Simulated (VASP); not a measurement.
Bulk ZnS (zinc blende), without vacuum, strained as in a (001) film: one in-plane axis, along a line of nearest Zn–Zn neighbours, is strained, the other in-plane axis is held fixed, and the normal axis and ions are relaxed with PBEsol. Gaps from mBJ in VASP (PAW), over mesh and path in this cell's folded zone.

| strain (%) | gap (eV) |
|---|---|
| -1 | 3.767 |
| +1 | 3.754 |

**Question.** Take the line through the two rows and predict the gap at -2 %.

**Answer.** The gap falls slightly from the first row to the second, so the line carried on to -2 % gives 3.77 eV. The run gave 3.73 eV, -0.05 eV from the line.

The compound is ZnS in the zinc blende structure.
